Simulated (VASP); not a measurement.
# CaSi (Cmcm) in VASP: a series of runs

CaSi is run at these levels: PBEsol; tasks: single point, relaxation of cell and atoms.

Everything below comes from runs of VASP 6.6.1. Logs are shortened: lines on timing, memory, paths and dates and some standing lists are left out, and cuts for length are marked.

### 1 The cell of the first run

Symmetry: Cmcm, No. 63, orthorhombic system. Conventional cell: a = 4.473 Å, b = 10.653 Å, c = 3.865 Å, α = 90.00°, β = 90.00°, γ = 90.00°. Within 4.0 Å of Ca (site symmetry m2m) lie 7 Si at 3.05 to 3.15 Å and 8 Ca at 3.54 to 3.86 Å. Si (site symmetry m2m) has 2 Si at 2.43 Å and 7 Ca at 3.05 to 3.15 Å within 3.2 Å.

### 2 Single point, PBEsol

File INCAR:

```
SYSTEM = CaSi
ALGO = Normal ; EDIFF = 1E-6
ENCUT = 520 ; GGA = PS
ISIF = 2 ; ISMEAR = 0
LASPH = .TRUE. ; LCHARG = .TRUE.
LELF = .TRUE. ; LREAL = .FALSE.
LVHAR = .TRUE. ; LWAVE = .FALSE.
NBANDS = 22 ; NELM = 100
PREC = Accurate ; SIGMA = 0.05
```

File KPOINTS:

```
k-points
0
G
  8 8 8
  0 0 0
```

File POSCAR:

```
CaSi
1.0
    2.2363029515     -5.3266298692      0.0000000000
    2.2363029515      5.3266298692      0.0000000000
    0.0000000000      0.0000000000      3.8646209977
Ca Si
2 2
Direct
    0.8605880372      0.1394119628      0.2500000000
    0.1394119628      0.8605880372      0.7500000000
    0.5691998685      0.4308001315      0.2500000000
    0.4308001315      0.5691998685      0.7500000000
```

Potentials or basis: VASP PAW PBE potentials, release 64 (Ca_sv, Si).

The run is started by

```bash
> cat potpaw_PBE.64/Ca_sv/POTCAR potpaw_PBE.64/Si/POTCAR > POTCAR
> mpirun -np 1 vasp_std > vasp.out
```

OUTCAR:

```text
SYSTEM = CaSi
   EDIFF = 1E-6
   ENCUT = 520
   GGA = PS
   ISIF = 2
   ISMEAR = 0
   LASPH = .TRUE.
   LREAL = .FALSE.
   NELM = 100
   PREC = Accurate

 ion  position               nearest neighbor table
   1  0.861  0.139  0.250-   4 3.05   4 3.05   4 3.05   4 3.05   3 3.10   3 3.15   3 3.15
   2  0.139  0.861  0.750-   3 3.05   3 3.05   3 3.05   3 3.05   4 3.10   4 3.15   4 3.15
   3  0.569  0.431  0.250-   4 2.43   4 2.43   2 3.05   2 3.05   2 3.05   2 3.05   1 3.10   1 3.15
                             1 3.15
   4  0.431  0.569  0.750-   3 2.43   3 2.43   1 3.05   1 3.05   1 3.05   1 3.05   2 3.10   2 3.15
                             2 3.15

  LATTYP: Found a base centered orthorhombic cell.
 ALAT       =     4.4726059030
 B/A-ratio  =     2.3818909981
 C/A-ratio  =     0.8640647268

  Lattice vectors:

 A1 = (   2.2363029515,  -5.3266298692,   0.0000000000)
 A2 = (   2.2363029515,   5.3266298692,   0.0000000000)
 A3 = (   0.0000000000,   0.0000000000,   3.8646209977)

Analysis of symmetry for initial positions (statically):
=====================================================================
 Subroutine PRICEL returns:
 Original cell was already a primitive cell.

 Routine SETGRP: Setting up the symmetry group for a
 base centered orthorhombic supercell.

 Subroutine GETGRP returns: Found  8 space group operations
 (whereof  4 operations were pure point group operations)
 out of a pool of  8 trial point group operations.

The static configuration has the point symmetry C_2h.
 The point group associated with its full space group is D_2h.

Analysis of symmetry for dynamics (positions and initial velocities):
=====================================================================
 Subroutine PRICEL returns:
 Original cell was already a primitive cell.

 Routine SETGRP: Setting up the symmetry group for a
 base centered orthorhombic supercell.

 Subroutine GETGRP returns: Found  8 space group operations
 (whereof  4 operations were pure point group operations)
 out of a pool of  8 trial point group operations.

The dynamic configuration has the point symmetry C_2h.
 The point group associated with its full space group is D_2h.

 Subroutine INISYM returns: Found  8 space group operations
 (whereof  4 operations are pure point group operations),
 and found     1 'primitive' translations

----------------------------------------------------------------------------------------

                                     Primitive cell

  volume of cell :      92.0704

  direct lattice vectors                    reciprocal lattice vectors
     2.236302951 -5.326629869  0.000000000     0.223583303 -0.093867983  0.000000000
     2.236302951  5.326629869  0.000000000     0.223583303  0.093867983  0.000000000
     0.000000000  0.000000000  3.864620998     0.000000000  0.000000000  0.258757586

  length of vectors
     5.777026627  5.777026627  3.864620998     0.242488539  0.242488539  0.258757586

  position of ions in fractional coordinates (direct lattice)
     0.860588037  0.139411963  0.250000000
     0.139411963  0.860588037  0.750000000
     0.569199869  0.430800131  0.250000000
     0.430800131  0.569199869  0.750000000

  ion indices of the primitive-cell ions
   primitive index   ion index
                 1           1
                 2           2
                 3           3
                 4           4

----------------------------------------------------------------------------------------

 KPOINTS: k-points

Automatic generation of k-mesh.
 Grid dimensions read from file:
 generate k-points for:    8    8    8

 Generating k-lattice:

  Cartesian coordinates                     Fractional coordinates (reciprocal lattice)
     0.027947913 -0.011733498  0.000000000     0.125000000  0.000000000  0.000000000
     0.027947913  0.011733498  0.000000000     0.000000000  0.125000000  0.000000000
     0.000000000  0.000000000  0.032344698     0.000000000  0.000000000  0.125000000

  Length of vectors
     0.030311067  0.030311067  0.032344698

  Shift w.r.t. Gamma in fractional coordinates (k-lattice)
     0.000000000  0.000000000  0.000000000

 Subroutine IBZKPT returns following result:
 ===========================================

 Found    105 irreducible k-points:

 Following reciprocal coordinates:
            Coordinates               Weight
  0.000000  0.000000  0.000000      1.000000
  0.125000  0.000000  0.000000      4.000000
  0.250000  0.000000  0.000000      4.000000
  0.375000  0.000000  0.000000      4.000000
  0.500000  0.000000  0.000000      2.000000
  0.125000  0.125000  0.000000      2.000000
[... 16 lines left out ...]
  0.125000  0.000000  0.125000      8.000000
  0.250000  0.000000  0.125000      8.000000
 [... further k-points ...]
   k-points           NKPTS =    105   k-points in BZ     NKDIM =    105   number of bands    NBANDS=     22
   number of dos      NEDOS =    301   number of ions     NIONS =      4
   total plane-waves  NPLWV =  69120
   dimension x,y,z NGX =    48 NGY =   48 NGZ =   30
   dimension x,y,z NGXF=    96 NGYF=   96 NGZF=   60
   ions per type =               2   2
   NGX,Y,Z   is equivalent  to a cutoff of  13.81, 13.81, 12.91 a.u.
   NGXF,Y,Z  is equivalent  to a cutoff of  27.63, 27.63, 25.81 a.u.
 SYSTEM =  CaSi
   PREC   = accura    normal or accurate (medium, high low for compatibility)
   ISTART =      0    job   : 0-new  1-cont  2-samecut
   ICHARG =      2    charge: 1-file 2-atom 10-const
   ISPIN  =      1    spin polarized calculation?
   LNONCOLLINEAR =      F non collinear calculations
   LSORBIT =      F    spin-orbit coupling
   LASPH  =      T    aspherical Exc in radial PAW
   ENCUT  =  520.0 eV  38.22 Ry    6.18 a.u.  10.74 10.74  7.19*2*pi/ulx,y,z
   NELM   =    100;   NELMIN=  2; NELMDL= -5     # of ELM steps
   EDIFF  = 0.1E-05   stopping-criterion for ELM
   LREAL  =      F    real-space projection
   EDIFFG = 0.1E-04   stopping-criterion for IOM
   NSW    =      0    number of steps for IOM
   IBRION =     -1    ionic relax: 0-MD 1-quasi-New 2-CG
   NFREE  =      0    steps in history (QN), initial steepest desc. (CG)
   ISIF   =      2    stress and relaxation
   ISYM   =      2    0-nonsym 1-usesym 2-fastsym
   POTIM  = 0.5000    time-step for ionic-motion
   TEBEG  =    0.0;   TEEND  =   0.0 temperature during run
   PSTRESS=    0.0 pullay stress
   NELECT =      28.0000    total number of electrons
   NUPDOWN=      -1.0000    fix difference up-down
   EMIN   =  10.00;   EMAX   =-10.00  energy-range for DOS
   EFERMI =   0.00;   METHOD = LEGACY
   ISMEAR =     0;   SIGMA  =   0.05  broadening in eV -4-tet -1-fermi 0-gaus
   EFERMI_NEDOS =   21; number of points for ismear=-14 and -15
   IALGO  =     38    algorithm
   IMIX   =      4    mixing-type and parameters
     AMIX     =   0.40;   BMIX     =  1.00
     AMIX_MAG =   1.60;   BMIX_MAG =  1.00
  volume/ion in A,a.u.               =      23.02       155.33
  Fermi-wavevector in a.u.,A,eV,Ry     =   1.100916  2.080429 16.490477  1.212016
  Thomas-Fermi vector in A             =   2.237335
   LORBIT       =      0    0 simple, 1 ext, 2 COOP (PROOUT), +10 PAW based schemes
   GGA     = PS    functional components
   LHFCALC =     F    Hartree Fock is set to
   AEXX    =    0.0000 exact exchange contribution
   IVDW    =     0    specifies the selected vdW correction
   LEPSILON=     F    determine dielectric tensor
   LRPA    =     F    only Hartree local field effects (RPA)
 non-spin polarized calculation
 Gauss-broadening in eV      SIGMA  =   0.05
  energy-cutoff  :      520.00
  volume of cell :       92.07
 maximum number of plane-waves:      2504
 NGX is ok and might be reduce to    48
   NGX = 21   NGY = 21   NGZ = 15

 number of electron      28.0000002 magnetization

 Free energy of the ion-electron system (eV)
  ---------------------------------------------------
  ext. energy  EPLUGINS =         0.00000000
  ---------------------------------------------------
  free energy    TOTEN  =       -18.10113723 eV

  energy without entropy =      -18.09910915  energy(sigma->0) =      -18.10012319

 E-fermi :   4.9069     XC(G=0):  -9.5542

 val. band max:        4.8964012663   @ k =  -0.1250   0.1250   0.5000
 cond. band min:       4.9093321979   @ k =  -0.2500   0.2500   0.3750
 fundamental gap:      0.0129309315
 Fermi energy:         4.9068517660

 k-point     1 :       0.0000    0.0000    0.0000
  band No.  band energies     occupation
      1     -35.7643      2.00000
      2     -35.7296      2.00000
      3     -17.0258      2.00000
      4     -16.9207      2.00000
      5     -16.8849      2.00000
      6     -16.8542      2.00000
[... 14 lines left out ...]
     21       8.5269      0.00000
     22       8.8264      0.00000

 k-point     2 :       0.1250    0.0000    0.0000
  band No.  band energies     occupation
      1     -35.7632      2.00000
      2     -35.7304      2.00000
      3     -17.0229      2.00000
      4     -16.9282      2.00000
      5     -16.8889      2.00000
      6     -16.8512      2.00000
[... 14 lines left out ...]
     21       8.7976      0.00000
     22       8.7981      0.00000

 k-point     3 :       0.2500    0.0000    0.0000
  band No.  band energies     occupation
      1     -35.7603      2.00000
      2     -35.7326      2.00000
      3     -17.0173      2.00000
      4     -16.9478      2.00000
      5     -16.8940      2.00000
      6     -16.8434      2.00000
[... 14 lines left out ...]
     21       8.8625      0.00000
     22       9.5629      0.00000
[... 476 lines left out ...]
 k-point    23 :       0.1250    0.0000    0.1250
  band No.  band energies     occupation
      1     -35.7611      2.00000
      2     -35.7307      2.00000
      3     -17.0136      2.00000
      4     -16.9254      2.00000
      5     -16.8890      2.00000
      6     -16.8625      2.00000
[... 14 lines left out ...]
     21       8.8327      0.00000
     22       8.8824      0.00000

 k-point    24 :       0.2500    0.0000    0.1250
  band No.  band energies     occupation
      1     -35.7584      2.00000
      2     -35.7327      2.00000
      3     -17.0089      2.00000
      4     -16.9454      2.00000
      5     -16.8962      2.00000
      6     -16.8538      2.00000
[... 14 lines left out ...]
     21       8.8703      0.00000
     22       9.4684      0.00000

 [... further k-points ...]

------------------------ aborting loop because EDIFF is reached ----------------------------------------

  FORCE on cell =-STRESS in cart. coord.  units (eV):
  Direction    XX          YY          ZZ          XY          YZ          ZX
  --------------------------------------------------------------------------------------
  -------------------------------------------------------------------------------------
  Total        0.0974658      0.0569054      0.0682168      0.0000000      0.0000000      0.0000000
  in kB        1.6960668      0.9902475      1.1870858      0.0000000      0.0000000      0.0000000
  external PRESSURE =       1.2911334 kB  Pullay stress =       0.0000000 kB

 VOLUME and BASIS-vectors are now :
 -----------------------------------------------------------------------------
  energy-cutoff  :      520.00
  volume of cell :       92.07
      direct lattice vectors                 reciprocal lattice vectors
     2.236302951 -5.326629869  0.000000000     0.223583303 -0.093867983  0.000000000
     2.236302951  5.326629869  0.000000000     0.223583303  0.093867983  0.000000000
     0.000000000  0.000000000  3.864620998     0.000000000  0.000000000  0.258757586

 POSITION                                       TOTAL-FORCE (eV/Angst)
 -----------------------------------------------------------------------------------
      2.23630     -3.84144      0.96616         0.000000      0.006848     -0.000000
      2.23630      3.84144      2.89847         0.000000     -0.006848     -0.000000
      2.23630     -0.73720      0.96616         0.000000      0.001616     -0.000000
      2.23630      0.73720      2.89847         0.000000     -0.001616      0.000000
 -----------------------------------------------------------------------------------
    total drift:                               -0.000000     -0.000000     -0.000000

  FREE ENERGIE OF THE ION-ELECTRON SYSTEM (eV)
  ---------------------------------------------------
  free  energy   TOTEN  =       -18.1011372306 eV

  energy  without entropy=      -18.0991091483  energy(sigma->0) =      -18.10012319
```

It took 3.4 min on 1 thread of Intel Xeon Platinum 8488C (Sapphire Rapids), shared host; peak memory 0.37 GiB.

What came out:

```
Free energy            : -18.1011 eV
Pressure               : 0.1 GPa
Largest force          : 0.007 eV/Å
Band gap on the k mesh : zero (bands 14 and 15 overlap by 1.03 eV)
```

Forces on the atoms (eV/Å):
```
Ca   0.000  0.007  0.000
Ca   0.000 -0.007  0.000
Si   0.000  0.002  0.000
Si   0.000 -0.002  0.000
```

Caveat: the PAW data sets were made with another functional, which shifts forces and pressure a little.

(Continued in part 2 of 2.)
